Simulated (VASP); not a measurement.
# Vacuum and the quasiparticle gap of a sheet of MoSSe monolayer, part 2 of 5

How does the G0W0 gap of a single sheet of MoSSe monolayer depend on the vacuum between its repeats?

VASP 6.6.1, plane waves and PAW; the level of theory is named at each step.

So far. Step 2 (Relaxation): At PBE, with these data sets, the largest force is down to 8.9e-4 eV/Å.

## (3) Ground state

This step: PBE, no spin polarisation; plane waves and PAW (Mo_sv_GW, S_GW, Se_GW) (VASP 6.6.1).

The orbitals come from a self-consistent PBE run with a tight EDIFF and a narrow smearing. KPOINTS_OPT adds the bands along a path, which shows whether the mesh holds the band edges.

The input, INCAR:

```
SYSTEM = MoSeS
PREC = Accurate
ENCUT = 370
EDIFF = 1E-08
NELM = 100
ISMEAR = 0
SIGMA = 0.01
LREAL = .FALSE.
ALGO = Normal
GGA = PE
NBANDS = 19
LASPH = .TRUE.
LORBIT = 11
LWAVE = .TRUE.
LCHARG = .FALSE.
KPAR = 8
```

The input, POSCAR:

```
MoSeS
1.0
    3.2525000000      0.0000000000      0.0000000000
   -1.6262500000      2.8167476258      0.0000000000
    0.0000000000      0.0000000000     11.0000000000
Mo S Se
1 1 1
Direct
    0.3333333333      0.6666666667      0.5054386355
    0.6666666667      0.3333333333      0.6442457864
    0.6666666667      0.3333333333      0.3503155781
```

The input, KPOINTS:

```
Automatic mesh
0
Gamma
9 9 1
0 0 0
```

The input, KPOINTS_OPT:

```
Line mode
12
Line-mode
Reciprocal
  0.00000000   0.00000000   0.00000000 GAMMA
  0.50000000   0.00000000   0.00000000 M

  0.50000000   0.00000000   0.00000000 M
  0.33333333   0.33333333   0.00000000 K

  0.33333333   0.33333333   0.00000000 K
  0.00000000   0.00000000   0.00000000 GAMMA

  0.00000000   0.00000000   0.00000000 GAMMA
  0.00000000   0.00000000   0.50000000 A

  0.00000000   0.00000000   0.50000000 A
  0.50000000   0.00000000   0.50000000 L

  0.50000000   0.00000000   0.50000000 L
  0.33333333   0.33333333   0.50000000 H

  0.33333333   0.33333333   0.50000000 H
  0.00000000   0.00000000   0.50000000 A

  0.50000000   0.00000000   0.50000000 L
  0.50000000   0.00000000   0.00000000 M

  0.33333333   0.33333333   0.00000000 K
  0.33333333   0.33333333   0.50000000 H
```

The projector-augmented-wave data sets are Mo_sv_GW, S_GW and Se_GW (PBE family, release 64).

Started as:

```sh
mpirun -np 8 vasp_std
```

What it wrote:

```text
[banner, memory and clock lines left out]
running    8 mpi-ranks, on    1 nodes
 distrk:  each k-point on    1 cores,    8 groups
 distr:  one band on    1 cores,    1 groups

 POSCAR found type information on POSCAR MoS Se
 POSCAR found :  3 types and       3 ions
 [... a notice as in an earlier step ...]

 LDA part: xc-table for (Slater+PW92), standard interpolation
 POSCAR, INCAR and KPOINTS ok, starting setup
 FFT: planning ... GRIDC
 FFT: planning ... GRID_SOFT
 FFT: planning ... GRID
 WAVECAR not read
 entering main loop
       N       E                     dE             d eps       ncg     rms          rms(c)
DAV:   1     0.163005205633E+03    0.16301E+03   -0.11836E+04   544   0.931E+02
DAV:   2    -0.952758175926E+01   -0.17253E+03   -0.16731E+03   648   0.347E+02
DAV:   3    -0.244249231118E+02   -0.14897E+02   -0.14796E+02   696   0.959E+01
DAV:   4    -0.249798123450E+02   -0.55489E+00   -0.55394E+00   816   0.198E+01
DAV:   5    -0.249845489675E+02   -0.47366E-02   -0.47349E-02   677   0.140E+00    0.100E+01
DAV:   6    -0.225620552127E+02    0.24225E+01   -0.30025E+01   746   0.388E+01    0.562E+00
DAV:   7    -0.217138812055E+02    0.84817E+00   -0.71605E+00   751   0.192E+01    0.269E+00
DAV:   8    -0.216699437067E+02    0.43937E-01   -0.48759E-01   648   0.537E+00    0.612E-01
DAV:   9    -0.216631648722E+02    0.67788E-02   -0.45728E-02   696   0.184E+00    0.230E-01
DAV:  10    -0.216619718071E+02    0.11931E-02   -0.59261E-03   709   0.664E-01    0.746E-02
DAV:  11    -0.216616926786E+02    0.27913E-03   -0.96559E-04   640   0.223E-01    0.520E-02
DAV:  12    -0.216615130444E+02    0.17963E-03   -0.10161E-03   671   0.198E-01    0.365E-02
DAV:  13    -0.216615277717E+02   -0.14727E-04   -0.25577E-04   696   0.141E-01    0.182E-02
DAV:  14    -0.216615945025E+02   -0.66731E-04   -0.71453E-05   528   0.479E-02    0.660E-03
DAV:  15    -0.216616100217E+02   -0.15519E-04   -0.11451E-05   486   0.228E-02    0.451E-03
DAV:  16    -0.216616125752E+02   -0.25535E-05   -0.34423E-06   625   0.128E-02    0.117E-03
DAV:  17    -0.216616137281E+02   -0.11530E-05   -0.63765E-07   607   0.553E-03    0.909E-04
DAV:  18    -0.216616137762E+02   -0.48085E-07   -0.17105E-07   625   0.349E-03    0.354E-04
DAV:  19    -0.216616137630E+02    0.13173E-07   -0.14757E-08   455   0.895E-04    0.122E-04
DAV:  20    -0.216616137689E+02   -0.58481E-08   -0.31856E-09   377   0.465E-04
   1 F= -.21661614E+02 E0= -.21661614E+02  d E =-.499724E-31
 Start KPOINTS_OPT (optional k-point list driver)
k-point batch [1-12\108]
       N       E                     dE             ncg
DAV:   1    -0.243274108565E+04   -0.70228E+04      560
DAV:   2    -0.446096117710E+04   -0.20282E+04      672
DAV:   3    -0.464657699596E+04   -0.18562E+03      672
DAV:   4    -0.465370483954E+04   -0.71278E+01      808
DAV:   5    -0.465375066490E+04   -0.45825E-01      664
DAV:   6    -0.465375151522E+04   -0.85032E-03      768
DAV:   7    -0.465375152818E+04   -0.12956E-04      728
DAV:   8    -0.465375152843E+04   -0.25454E-06      744
DAV:   9    -0.465375152844E+04   -0.51450E-08      584
[...]
k-point batch [97-108\108]
       N       E                     dE             ncg
DAV:   1    -0.256255725642E+04   -0.13584E+05      560
DAV:   2    -0.455167071528E+04   -0.19891E+04      690
DAV:   3    -0.471508514383E+04   -0.16341E+03      728
DAV:   4    -0.472065841635E+04   -0.55733E+01      768
DAV:   5    -0.472070696325E+04   -0.48547E-01      686
DAV:   6    -0.472070737093E+04   -0.40769E-03      704
DAV:   7    -0.472070738174E+04   -0.10806E-04      742
DAV:   8    -0.472070738207E+04   -0.32693E-06      728
DAV:   9    -0.472070738207E+04   -0.72305E-08      569
 writing wavefunctions
```

The job ended after 11 s (8 MPI ranks of Intel Xeon 6975P-C (Granite Rapids), shared host; peak memory 1.6 GiB).

Parts of OUTCAR (step 3):

```text
The static configuration has the point symmetry C_3v.

 Found     12 irreducible k-points:

   k-points           NKPTS =     12   k-points in BZ     NKDIM =     12   number of bands    NBANDS=     19

   dimension x,y,z NGX =    20 NGY =   20 NGZ =   70
   dimension x,y,z NGXF=    40 NGYF=   40 NGZF=  140

   ENCUT  =  370.0 eV  27.19 Ry    5.21 a.u.   5.10  5.10 17.25*2*pi/ulx,y,z

   NELECT =      26.0000    total number of electrons

 E-fermi :   1.2308

 k-point     1 :       0.0000    0.0000    0.0000
  band No.  band energies     occupation
    ...
      9      -1.2985      2.00000
     10      -0.7137      2.00000
     11      -0.0328      2.00000
     12      -0.0328      2.00000
     13       1.1517      2.00000
     14       3.9553      0.00000
     15       3.9553      0.00000
     16       4.2849      0.00000
     17       4.2849      0.00000
     18       5.8518      0.00000
    ...

 k-point     2 :       0.1111    0.0000    0.0000
  band No.  band energies     occupation
    ...
      9      -1.1734      2.00000
     10      -1.0959      2.00000
     11      -0.2473      2.00000
     12       0.0917      2.00000
     13       1.0747      2.00000
     14       3.6247      0.00000
     15       3.7684      0.00000
     16       4.0015      0.00000
     17       4.2804      0.00000
     18       6.1874      0.00000
    ...

  Total       -0.0850937     -0.0850937     -0.0459630      0.0000000      0.0000000      0.0000000
  in kB       -1.3528506     -1.3528506     -0.7307374      0.0000000      0.0000000      0.0000000
  external PRESSURE =      -1.1454795 kB  Pullay stress =       0.0000000 kB

  energy-cutoff  :      370.00
  volume of cell :      100.78
      direct lattice vectors                 reciprocal lattice vectors
     3.252500000  0.000000000  0.000000000     0.307455803  0.177509691  0.000000000
    -1.626250000  2.816747626  0.000000000     0.000000000  0.355019382  0.000000000
     0.000000000  0.000000000 11.000000000     0.000000000  0.000000000  0.090909091

 POSITION                                       TOTAL-FORCE (eV/Angst)
 -----------------------------------------------------------------------------------
     -0.00000      1.87783      5.55982         0.000000     -0.000000     -0.035862
      1.62625      0.93892      7.08670        -0.000000      0.000000      0.029278
      1.62625      0.93892      3.85347        -0.000000      0.000000      0.006584
 -----------------------------------------------------------------------------------
    total drift:                                0.000001     -0.000000      0.000182

  FREE ENERGIE OF THE ION-ELECTRON SYSTEM (eV)
  ---------------------------------------------------
  free  energy   TOTEN  =       -21.6616137689 eV

  energy  without entropy=      -21.6616137689  energy(sigma->0) =      -21.66161377

 total charge
# of ion       s       p       d       f       tot
--------------------------------------------------
    1        2.102   6.029   3.052   0.024  11.206
    2        1.349   2.299   0.066   0.000   3.714
    3        1.472   2.287   0.062   0.000   3.821
--------------------------------------------------
tot          4.923  10.615   3.180   0.024  18.741

[... 2 parts as in an earlier step ...]

[... 7 further parts left out ...]
```

This step gave:

* free energy (TOTEN): -21.66 eV
* Fermi energy: 1.231 eV
* least gap on mesh and path: 1.552 eV
* least direct gap on mesh and path: 1.563 eV

The highest empty bands on the path are converged less tightly, to about 0.1 eV. Electronic bands along the path, in eV, zero at the valence-band top; v1 is the highest filled band, c1 the lowest empty one:

| point | v4 | v3 | v2 | v1 | c1 | c2 | c3 | c4 |
| --- | --- | --- | --- | --- | --- | --- | --- | --- |
| Γ | -1.87 | -1.19 | -1.19 | -0.01 | 2.79 | 2.79 | 3.12 | 3.12 |
| 0.55 of the way | -2.47 | -1.48 | -1.35 | -0.74 | 1.94 | 2.25 | 2.92 | 3.80 |
| M | -2.96 | -1.86 | -0.76 | -0.62 | 2.07 | 2.48 | 3.67 | 4.16 |
| 0.55 of the way | -3.03 | -2.45 | -1.87 | -0.23 | 1.91 | 2.83 | 3.24 | 4.19 |
| K | -3.45 | -2.87 | -2.09 | -0.01 | 1.55 | 2.84 | 3.29 | 4.58 |
| 0.55 of the way | -2.89 | -1.72 | -1.09 | -0.55 | 1.76 | 2.30 | 2.54 | 3.90 |
| Γ | -1.87 | -1.19 | -1.19 | -0.01 | 2.79 | 2.79 | 3.12 | 3.12 |
| 0.55 of the way | -1.88 | -1.19 | -1.19 | 0.00 | 2.79 | 2.79 | 3.12 | 3.12 |
| A | -1.88 | -1.19 | -1.19 | 0.00 | 2.79 | 2.79 | 3.12 | 3.12 |
| 0.45 of the way | -2.32 | -1.51 | -1.31 | -0.53 | 1.95 | 2.40 | 2.69 | 3.62 |
| L | -2.96 | -1.86 | -0.76 | -0.61 | 2.07 | 2.49 | 3.67 | 4.16 |
| 0.55 of the way | -3.03 | -2.45 | -1.87 | -0.23 | 1.91 | 2.83 | 3.24 | 4.19 |
| H | -3.45 | -2.87 | -2.09 | -0.01 | 1.55 | 2.84 | 3.29 | 4.58 |
| 0.55 of the way | -2.89 | -1.72 | -1.09 | -0.55 | 1.77 | 2.30 | 2.54 | 3.89 |
| A | -1.88 | -1.19 | -1.19 | 0.00 | 2.79 | 2.79 | 3.12 | 3.12 |
| jump to L | -2.96 | -1.86 | -0.76 | -0.61 | 2.07 | 2.49 | 3.67 | 4.16 |
| 0.55 of the way | -2.96 | -1.86 | -0.76 | -0.62 | 2.07 | 2.49 | 3.67 | 4.16 |
| M | -2.96 | -1.86 | -0.76 | -0.62 | 2.07 | 2.48 | 3.67 | 4.16 |
| jump to K | -3.45 | -2.87 | -2.09 | -0.01 | 1.55 | 2.84 | 3.29 | 4.58 |
| 0.45 of the way | -3.45 | -2.87 | -2.09 | -0.01 | 1.55 | 2.84 | 3.29 | 4.58 |
| H | -3.45 | -2.87 | -2.09 | -0.01 | 1.55 | 2.84 | 3.29 | 4.58 |

The cell has a gap of 1.55 eV on mesh and path. Spin-orbit coupling is left out, which can shift or reorder these edges.

## (4) Empty bands, box 11 Å

ALGO = Exact makes the empty bands from the converged ground state in one step. LOPTICS writes the k-derivatives of the orbitals (WAVEDER), which give the long-wavelength limit of the screening.

The input, INCAR:

```
SYSTEM = MoSeS
PREC = Accurate
ENCUT = 370
ISMEAR = 0
SIGMA = 0.01
LREAL = .FALSE.
GGA = PE
NBANDS = 200
LASPH = .TRUE.
ALGO = Exact
NELM = 1
LWAVE = .TRUE.
LCHARG = .FALSE.
LOPTICS = .TRUE.
NEDOS = 1000
CSHIFT = 0.1
```

POSCAR is that of step 3.

KPOINTS is that of step 3.

Started as:

```sh
mpirun -np 8 vasp_std
```

What it wrote:

```text
[banner, memory and clock lines left out]
running    8 mpi-ranks, on    1 nodes
 distrk:  each k-point on    8 cores,    1 groups
 distr:  one band on    1 cores,    8 groups

 POSCAR found type information on POSCAR MoS Se
 POSCAR found :  3 types and       3 ions
 [... a notice as in an earlier step ...]

 LDA part: xc-table for (Slater+PW92), standard interpolation
 found WAVECAR, reading the header
  number of bands has changed, file:    19 present:   200
  trying to continue reading WAVECAR, but it might fail
 POSCAR, INCAR and KPOINTS ok, starting setup
 FFT: planning ... GRIDC
 FFT: planning ... GRID_SOFT
 FFT: planning ... GRID
 reading WAVECAR
 random initialization beyond band           19
 the WAVECAR file was read successfully
 initial charge from wavefunction
 entering main loop
       N       E                     dE             d eps       ncg     rms          rms(c)
DIA:   1    -0.216616137724E+02   -0.21662E+02    0.00000E+00     0   0.000E+00
   1 F= -.21661614E+02 E0= -.21661614E+02  d E =-.158628E-15
 writing wavefunctions
 optical routines
 imaginary and real dielectric function
 recalculating local potential from charge density
 direction            1
 direction            2
 direction            3
```

It took 12 s on 8 MPI ranks; peak memory 1.9 GiB; 91 s of CPU time.

Parts of OUTCAR (step 4):

```text
The static configuration has the point symmetry C_3v.

 Found     12 irreducible k-points:

   k-points           NKPTS =     12   k-points in BZ     NKDIM =     12   number of bands    NBANDS=    200

   NELECT =      26.0000    total number of electrons

 E-fermi :   1.2037

 k-point     1 :       0.0000    0.0000    0.0000
  band No.  band energies     occupation
    ...
      9      -1.2985      2.00000
     10      -0.7137      2.00000
     11      -0.0328      2.00000
     12      -0.0328      2.00000
     13       1.1517      2.00000
     14       3.9553      0.00000
     15       3.9553      0.00000
     16       4.2849      0.00000
     17       4.2849      0.00000
     18       5.8517      0.00000
    ...

 k-point     2 :       0.1111    0.0000    0.0000
  band No.  band energies     occupation
    ...
      9      -1.1734      2.00000
     10      -1.0959      2.00000
     11      -0.2473      2.00000
     12       0.0917      2.00000
     13       1.0747      2.00000
     14       3.6247      0.00000
     15       3.7684      0.00000
     16       4.0015      0.00000
     17       4.2804      0.00000
     18       6.1872      0.00000
    ...

  Total       -0.0852514     -0.0852514     -0.0463277     -0.0000000      0.0000000     -0.0000000
  in kB       -1.3553580     -1.3553580     -0.7365351     -0.0000000      0.0000000     -0.0000000
  external PRESSURE =      -1.1490837 kB  Pullay stress =       0.0000000 kB

 POSITION                                       TOTAL-FORCE (eV/Angst)
 -----------------------------------------------------------------------------------
     -0.00000      1.87783      5.55982        -0.000000      0.000000     -0.035877
      1.62625      0.93892      7.08670         0.000000     -0.000000      0.029329
      1.62625      0.93892      3.85347         0.000000     -0.000000      0.006548
 -----------------------------------------------------------------------------------
    total drift:                                0.000001     -0.000000      0.000219

  FREE ENERGIE OF THE ION-ELECTRON SYSTEM (eV)
  ---------------------------------------------------
  free  energy   TOTEN  =       -21.6616137724 eV

  energy  without entropy=      -21.6616137724  energy(sigma->0) =      -21.66161377

 plasma frequency squared (from intraband transitions) (eV^2)
  --------------------------------------------------------------------------------------
       0.000       0.000       0.000
       0.000       0.000       0.000
       0.000       0.000       0.000

[... 9 parts as in an earlier step ...]

[... 3 further parts left out ...]
```

The gap is read on the k-mesh alone, so it is an upper bound where the band edges lie off the mesh.

This step gave:

| Property | Result |
| --- | --- |
| gap on the k-mesh | 1.562 eV |
| least direct gap on the k-mesh | 1.564 eV |

WAVECAR now holds 200 bands for 26 electrons.

[end of part 2 of 5]

[Lines on the potential files, build, host, timing and source positions are cut from VASP's logs without a mark.]

[Logs are printed without paths, hosts, clocks, repeated set-up lines and the standing remarks that a program may print on its own settings, such as how far it seeks lower states.]

[Hosts, paths, dates, database ids (printed as entryN), source tags and the programs' standing remarks are cut or masked in the printed files.]

[Pressures printed for these runs are not shown converged in the cutoff: they can be off by several GPa and have the wrong sign.]

[In band tables of VASP the shares of atoms and orbitals are scaled to a sum of 1 inside the atoms' spheres.]
